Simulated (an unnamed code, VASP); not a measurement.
# Ni (Ni(100) film of 2 layers): VASP beside the unnamed code

One calculation is typed for both programs; each brings its own data sets. How far apart do they land? Of the first pair: The structure shown is the start of the unnamed-code relaxation below; VASP solves that cell, so the two are compared at the walk's first step.

Program: the unnamed code. Level of theory: plane waves, with VASP 6.6.1 beside it; PBEsol. Results are calculated unless marked as measured.

## (1) Starting point

The cell holds 2 atoms: 2 Ni. Cell: a = 2.489 Å, b = 2.489 Å, c = 27.320 Å, α = 90.0°, β = 90.0°, γ = 90.0°. It derives from Ni. Vacuum lies along c. The height across the vacuum is the one that the program set for its solve, not the one typed.

## (2) the unnamed code: relaxation, PBEsol

The unnamed code runs on its default PAW (the set named soft_2) files.

The two programs are compared at the cell with which this relaxation starts, whose forces are those of its first step.

input.yaml reads:

```yaml
crystal:
  lattice:
    - [2.48902, 0.0, 0.0]
    - [0.0, 2.48902, 0.0]
    - [0.0, 0.0, 12.76]
  atoms:
    - { symbol: Ni, position: [0.0, 0.0, 0.43103448], spin: 0.85 }
    - { symbol: Ni, position: [0.5, 0.5, 0.56896552], spin: 0.85 }
  periodic: [true, true, false]
kpoints:
  mp_grid: { grid: [8, 8, 1] }
hamiltonian:
  xc: pbesol
scf:
  occupations: { method: gaussian, width: 0.1 }
output:
  forces: true
  stress: true
  eigenvalues: true
  populations: true
magnetization:
  spin_polarized: true
relax:
  adjacent_minimum: "off"
  f_tol: 0.05
  max_steps: 80
  cell: { stress_2d_tol: 0.02 }
```

Launch:

```bash
> dft run input.yaml --threads 4 --pin off --max-ram 16384MiB --backend cpu --events-out ev --progress --plain --runs-dir out
```

Numbers of over 12 decimals in the logs are rounded to 6 here.

Log:

```text
Warning: crystal.periodic: the lattice vector that does not repeat stood 0.000° off the slab's normal, 12.760 Å along it as the deck builds it. The run solves the slab on a vector along the normal, 27.320 Å long, with every atom where it was (on the deck's vector they left 11.00 Å outside them, and the widest stretch free of ions among them is 1.76 Å). A fractional position that the run reports is one of the run's ce [...]
The last accepted step is kept in <dir> (removed where the run ends without a failure and the disk answers)
crystal.periodic: the lattice vector that does not repeat stood 0.000° off the slab's normal, 12.760 Å along it as the deck builds it. The run solves the slab on a vector along the normal, 27.320 Å long, with every atom where it was (on the deck's vector they left 11.00 Å outside them, and the widest stretch free of ions among them is 1.76 Å). A fractional position that the run reports is one of the run's cell, which [...]
Engine: dft, aarch64-unknown-linux-gnu
Pseudopotentials: kind: paw
Pseudopotential: Ni, paw, valence charge 18, recommended cutoff 420 eV (normal), Ni.paw
Functional definition: PBEsol
  exchange = pbesol_x
  correlation = pbesol_c
Crystal: 2 atoms, lattice volume = 169.253 Å³
Basis set: ecut = 420 eV, 3283 PW (Γ), exchange–correlation on 36×36×384 points (8 copies of the dense FFT grid, shifted against one another)
Bands: 23, of which v1, the nominal top of the filled ones, is band 18 counted from 1 (17 counted from 0)
Symmetry: 16 space group operations
Space group: P4/nmm (ITA 129), of the structure as read, at distance tolerance 5.5e-5 Å
Magnetic group: BNS 129.411 (UNI 1071), of the structure as read, at distance tolerance 5.5e-5 Å
k-points: 15 of 64
Non-local potential: Ni, projectors of the file, l = 0: 3, l = 1: 2, l = 2: 3, l = 3: 1
PAW form: soft (Blöchl's): semilocal exchange-correlation on the pseudo side does not see the compensation charge
PAW frozen core: Ni, regenerated for the run's functional, and the local potential with it (the file was generated under x = pbe(κ = 0.804, μ = 0.219515), c = pbe(β = 0.066725))
PAW one-centre angular grid: Ni, 590 points (default); XC on 64 Gauss nodes
Initial density: superposition of atomic densities (neutral atoms: chi_scale 0, normalization atom)
Starting moments: Σ|m| = 1.7 μB on 2 of 2 sites
Initial wavefunctions: pseudopotential atomic-orbital guess
Functional: x = pbesol(κ = 0.804, μ = 0.123457), c = pbesol(β = 0.046)
SCF iter   1: F=—  HF=-11605.888468 eV  |F-HF|=—  |Δ(HF+E_count)|=         —  Δρ=1.11e-2 (↑1.02e-2 ↓1.11e-2)  dr2=1.72e0  dr2_m=9.56e-2  M=1.722 μB ∫|m|=1.812 μB  β_m=0.30  ethr=3.10e-3  ⟨swp⟩=12.8  Hψ=5415  notcnv=0
Mixer restart at iter 1: flushing history
preconditioner: auto → LDOS  [metal: Δε(μ)=0.042 eV  Ē_g=6.641 eV  σ=0.100 eV  W_gap=0.23  n_scr=18 (ndim 8)  ℏωp=12.8 eV  f_vac=0.783  D(μ)=4.96/eV (n_scr^D=20)]
spin=Collinear: LDOS preconditioning applied to the charge; magnetization (m = ρ↑ − ρ↓) channel mixes plain (no charge-response kernel on spin).
[...]
Crystal: 2 atoms, lattice volume = 151.102 Å³
iter 1 solved again at ethr=1.17e-9 eV; its pass at ethr=3.10e-3 eV (dr2=4.21e-7 eV) is discarded
SCF iter   1: F=—  HF=-11608.067835 eV  |F-HF|=—  |Δ(HF+E_count)|=         —  Δρ=1.59e-5 (↑1.59e-5 ↓6.39e-6)  dr2=3.85e-7  dr2_m=7.54e-8  M=1.383 μB ∫|m|=1.569 μB  β_m=0.65  ethr=1.17e-9  ⟨swp⟩=4.2  Hψ=4458  notcnv=0
preconditioner: auto → LDOS  [metal: Δε(μ)=0.058 eV  Ē_g=7.157 eV  σ=0.100 eV  W_gap=0.31  n_scr=12 (ndim 8)  ℏωp=13.5 eV  f_vac=0.797  D(μ)=2.84/eV (n_scr^D=16)]
spin=Collinear: LDOS preconditioning applied to the charge; magnetization (m = ρ↑ − ρ↓) channel mixes plain (no charge-response kernel on spin).
SCF iter   2: F=—  HF=-11608.067834 eV  |F-HF|=—  |Δ(HF+E_count)|=   7.70e-8  Δρ=8.65e-6 (↑3.51e-6 ↓8.65e-6)  dr2=1.19e-7  dr2_m=1.22e-8  M=1.383 μB ∫|m|=1.569 μB  β_m=0.43  ethr=1.07e-9  ⟨swp⟩=3.1  Hψ=1277  notcnv=0
SCF iter   3: F=—  HF=-11608.067834 eV  |F-HF|=—  |Δ(HF+E_count)|=   2.70e-8  Δρ=4.39e-6 (↑4.39e-6 ↓1.68e-6)  dr2=1.75e-8  dr2_m=8.28e-9  M=1.383 μB ∫|m|=1.569 μB  β_m=0.45  ethr=3.32e-10  ⟨swp⟩=3.1  Hψ=1323  notcnv=0
SCF iter   4: F=—  HF=-11608.067835 eV  |F-HF|=—  |Δ(HF+E_count)|=   2.31e-8  Δρ=1.32e-6 (↑1.32e-6 ↓1.23e-6)  dr2=1.84e-9  dr2_m=1.93e-9  M=1.383 μB ∫|m|=1.569 μB  β_m=0.45  ethr=4.86e-11  ⟨swp⟩=2.5  Hψ=1088  notcnv=0
SCF iter   5: F=—  HF=-11608.067835 eV  |F-HF|=—  |Δ(HF+E_count)|=   1.29e-8  Δρ=6.64e-7 (↑3.73e-7 ↓6.64e-7)  dr2=1.98e-10  dr2_m=3.11e-10  M=1.383 μB ∫|m|=1.569 μB  β_m=0.73  ethr=5.10e-12  ⟨swp⟩=3.1  Hψ=1233  notcnv=0
SCF iter   6: F=-11608.067835 eV  HF=-11608.067835 eV  |F-HF|=4.24e-10  |Δ(HF+E_count)|=   9.64e-9  Δρ=3.14e-7 (↑5.43e-8 ↓3.14e-7)  dr2=1.25e-10  dr2_m=2.70e-11  M=1.383 μB ∫|m|=1.569 μB  ethr=1.00e-12  ⟨swp⟩=6.7  Hψ=4133  notcnv=0
SCF 8 converged in 6 iterations: F = -11608.067835 eV  dr2 = 1.25e-10
relax step   8: F+E_penalty+E_count = -11608.06783454 eV  Δ(F+E_penalty+E_count) = +1.320e-6 eV  max|allowed force component| = 1.181e-4 eV/Å  Δτ_max = 0.0001 Å  P = +0.001 N/m  Ω = 151.102 Å³  energy of the carried Pulay correction = -2.152e-6 eV  fix = [c, alpha, beta]  reactions: c +0.000 N/m  (6 SCF iters, dr2 threshold 7.35e-10 eV, accepted)
iter 1 solved again at ethr=2.75e-6 eV; its pass at ethr=3.10e-3 eV (dr2=9.92e-4 eV) is discarded
SCF iter   1: F=—  HF=-11608.067833 eV  |F-HF|=—  |Δ(HF+E_count)|=         —  Δρ=2.32e-6 (↑8.52e-7 ↓2.32e-6)  dr2=6.20e-9  dr2_m=9.85e-10  M=1.383 μB ∫|m|=1.569 μB  β_m=0.65  ethr=2.75e-6  ⟨swp⟩=4.6  Hψ=7320  notcnv=0
eigensolver tolerance schedule: the retry pair's looser diagonalisation over-reported the residual by 159994.85 of it (diagonalisation noise at an unbounded share of the residual, at the tolerance the schedule requests for it); recorded, not acted on — ethr = c·dr2/N_el stays at c = 1.0e-1
preconditioner: auto → LDOS  [metal: Δε(μ)=0.058 eV  Ē_g=7.156 eV  σ=0.100 eV  W_gap=0.31  n_scr=12 (ndim 8)  ℏωp=13.5 eV  f_vac=0.797  D(μ)=2.84/eV (n_scr^D=16)]
spin=Collinear: LDOS preconditioning applied to the charge; magnetization (m = ρ↑ − ρ↓) channel mixes plain (no charge-response kernel on spin).
SCF iter   2: F=—  HF=-11608.067837 eV  |F-HF|=—  |Δ(HF+E_count)|=   3.36e-6  Δρ=3.30e-6 (↑2.43e-6 ↓3.30e-6)  dr2=2.53e-8  dr2_m=3.82e-10  M=1.383 μB ∫|m|=1.569 μB  β_m=0.30  ethr=1.72e-11  ⟨swp⟩=7.0  Hψ=3113  notcnv=0
SCF iter   3: F=—  HF=-11608.067837 eV  |F-HF|=—  |Δ(HF+E_count)|=   8.22e-9  Δρ=1.12e-6 (↑5.08e-7 ↓1.12e-6)  dr2=2.27e-9  dr2_m=1.59e-10  M=1.383 μB ∫|m|=1.569 μB  β_m=0.29  ethr=1.72e-11  ⟨swp⟩=3.0  Hψ=1463  notcnv=0
SCF iter   4: F=—  HF=-11608.067837 eV  |F-HF|=—  |Δ(HF+E_count)|=  4.66e-10  Δρ=6.50e-7 (↑2.24e-7 ↓6.50e-7)  dr2=6.45e-10  dr2_m=8.90e-11  M=1.383 μB ∫|m|=1.569 μB  β_m=0.65  ethr=6.30e-12  ⟨swp⟩=2.6  Hψ=1120  notcnv=0
SCF iter   5: F=—  HF=-11608.067837 eV  |F-HF|=—  |Δ(HF+E_count)|=  1.40e-10  Δρ=3.85e-7 (↑1.24e-7 ↓3.85e-7)  dr2=1.86e-10  dr2_m=5.40e-11  M=1.383 μB ∫|m|=1.569 μB  β_m=0.62  ethr=1.79e-12  ⟨swp⟩=3.0  Hψ=1380  notcnv=0
SCF iter   6: F=—  HF=-11608.067837 eV  |F-HF|=—  |Δ(HF+E_count)|=  2.07e-10  Δρ=3.31e-7 (↑9.13e-8 ↓3.31e-7)  dr2=1.25e-10  dr2_m=2.86e-11  M=1.383 μB ∫|m|=1.569 μB  β_m=0.81  ethr=1.00e-12  ⟨swp⟩=1.5  Hψ=749  notcnv=0
SCF iter   7: F=—  HF=-11608.067837 eV  |F-HF|=—  |Δ(HF+E_count)|=  2.46e-10  Δρ=1.51e-7 (↑5.36e-8 ↓1.51e-7)  dr2=2.93e-11  dr2_m=7.82e-12  M=1.383 μB ∫|m|=1.569 μB  β_m=0.56  ethr=1.00e-12  ⟨swp⟩=2.6  Hψ=1066  notcnv=0
SCF iter   8: F=—  HF=-11608.067837 eV  |F-HF|=—  |Δ(HF+E_count)|=  5.82e-11  Δρ=9.37e-8 (↑2.94e-8 ↓9.37e-8)  dr2=9.74e-12  dr2_m=1.90e-12  M=1.383 μB ∫|m|=1.569 μB  β_m=0.73  ethr=1.00e-12  ⟨swp⟩=1.4  Hψ=758  notcnv=0
SCF iter   9: F=—  HF=-11608.067837 eV  |F-HF|=—  |Δ(HF+E_count)|=  1.27e-11  Δρ=3.84e-8 (↑1.64e-8 ↓3.84e-8)  dr2=1.85e-12  dr2_m=2.21e-13  M=1.383 μB ∫|m|=1.569 μB  β_m=0.65  ethr=1.00e-12  ⟨swp⟩=1.4  Hψ=772  notcnv=0
SCF iter  10: F=-11608.067837 eV  HF=-11608.067837 eV  |F-HF|=1.07e-10  |Δ(HF+E_count)|=  5.09e-11  Δρ=2.12e-8 (↑2.12e-8 ↓1.94e-8)  dr2=1.30e-12  dr2_m=5.24e-15  M=1.383 μB ∫|m|=1.569 μB  ethr=1.00e-12  ⟨swp⟩=10.5  Hψ=4794  notcnv=0
SCF 9 converged in 10 iterations: F = -11608.067837 eV  dr2 = 1.30e-12
relax step   9: F+E_penalty+E_count = -11608.06783668 eV  Δ(F+E_penalty+E_count) = -2.141e-6 eV  max|allowed force component| = 1.213e-4 eV/Å  Δτ_max = 0.0000 Å  P = +0.001 N/m  Ω = 151.102 Å³  fix = [c, alpha, beta]  reactions: c +0.000 N/m  stress off target by 8.27e-4 N/m on what of the cell is left free  SCF on the basis re-selected at this cell (its energy is not comparable with the rows above)  (10 SCF iters)
basis re-selected at this cell: Δ(F+E_penalty+E_count) = -2.141e-6 eV, ΔP = -0.000 N/m vs the last step (what re-selecting the basis moved, of the pressure what is left beyond the Pulay correction that the steps carried, after the strain that the cell walked since its last selection, with what the two solves' SCF thresholds leave and, on support functions, any second-order correction that the steps lacked; it is no m [...]
SCF converged after 10 iterations
Magnetization: 1.3825 μB (18.6913 up, 17.3087 down)
Absolute magnetization: 1.5704 μB (∫|ρ↑−ρ↓|, with the PAW one-centre terms)
Spin contamination: 0.0175 ħ² per cell (⟨S²⟩ above its minimum at these occupations)
Per-site moments (μB) at R_I (Å): [(0.733867, 0.970104), (0.733867, 0.970104)]
Free energy (F): -11608.067837 eV
Harris-Foulkes:  -11608.067837 eV  (|F-HF|=1.07e-10)
Internal energy: -11608.053646 eV  (E = F + TS)
E sigma→0 (E₀):  -11608.060741 eV
Entropy (-TS):   -0.014191 eV (-7.095 meV/atom)
Fermi energy:    -5.222268 eV
--- Per-component energies (eV) ---
  E_band       = -1400.062707
  E_kinetic    = 565.670845
  E_local      = -129263.876744  (includes V_loc(G=0)·N_el)
  E_nonlocal   = 1278.540407
  E_hartree    = 63644.659515
  E_xc         = -166.871551
  E_vxc        = -215.855718  (∫ρ·V_xc dr)
  E_paw        = -3193.777530  (= ΣΔE_a)
  E_vpaw       = -1053.861349  (= ΣTr[D̂ρ^β])
  E_aug_tail   = 0.000963  (compensation charges beyond the density's cutoff)
  E_ewald      = 55527.205871
  E_core_change = 0.394578  (= ΣΔE_core)
  E_smearing   = -0.014191  (= −TS)
  E_closure    = 0.000000  (closes the sum)
  Σ components = -11608.067837   (vs F -11608.067837, Δ=0.00e0)
--- Forces (eV/Å), atoms counted from 1 ---
  atom   1  Ni    -0.00000000     0.00000000    -0.00012133
  atom   2  Ni    -0.00000000     0.00000000     0.00012133
  max |Σ_I F_I| component: 1.01e-28 eV/Å
--- 2D stress c σ (N/m, compression-positive) ---
        0.000827       0.000000       0.000000
        0.000000       0.000827       0.000000
        0.000000       0.000000       0.000000
  P = ½ c Tr σ = 0.0008 N/m
--- Band table (eV; the first three rows and the last of 30) ---
  k-point 0 ↑: bands = [... 14 lower, -6.8841, -6.6350, -6.0328, -5.7472, -5.7472, -5.6370, -4.0689, -0.2572, ... 1 higher]
  k-point 1 ↑: bands = [... 14 lower, -6.8463, -6.3220, -6.2500, -6.0372, -5.7636, -5.6796, -3.1621, 0.1518, ... 1 higher]
  k-point 2 ↑: bands = [... 14 lower, -6.9375, -6.6339, -6.4414, -5.9853, -5.6646, -5.0417, -1.4534, 1.3661, ... 1 higher]
  k-point 14 ↓: bands = [... 14 lower, -5.2719, -5.2719, -4.3045, -4.3045, 0.3150, 0.3150, 5.5359, 5.5359, ... 1 higher]
--- Relaxed structure (7 steps of the walk, 7 accepted, 2 SCFs on fresh bases) ---
  F+E_penalty+E_count = -11608.06783668 eV   max|allowed force component| = 1.213e-4 eV/Å   (the final SCF, on the basis selected at the relaxed cell)
  cell:  # Å, volume = 151.1018 Å³
    - [2.351768, 0, 0.0]
    - [0, 2.351768, 0.0]
    - [0.0, 0.0, 27.3200001408]
  atoms:
    - { symbol: Ni, position: [0.0, 0.0, 0.202237] }
    - { symbol: Ni, position: [0.5, 0.5, 0.264820] }
--- Löwdin populations: 2 sites ---
  site symbol       q [e]    m [muB]
     0     Ni     17.7915     0.7234
     1     Ni     17.7915     0.7234
  spilling = 0.011584 (of n_electrons = 36.000000)
```

Elapsed: 26 s, on 4 threads of Arm Neoverse V1, shared host; peak memory 0.51 GiB.

(Continued in part 2 of 3.)

[Lines on the potential files, build, host, timing and source positions are cut from VASP's logs without a mark.]

[Logs are printed without paths, hosts, clocks, repeated set-up lines and the standing remarks that a program may print on its own settings, such as how far it seeks lower states.]

[Hosts, paths, dates, database ids (printed as entryN), source tags and the programs' standing remarks are cut or masked in the printed files.]

[VASP runs that did not converge can be left out without a line of their own.]
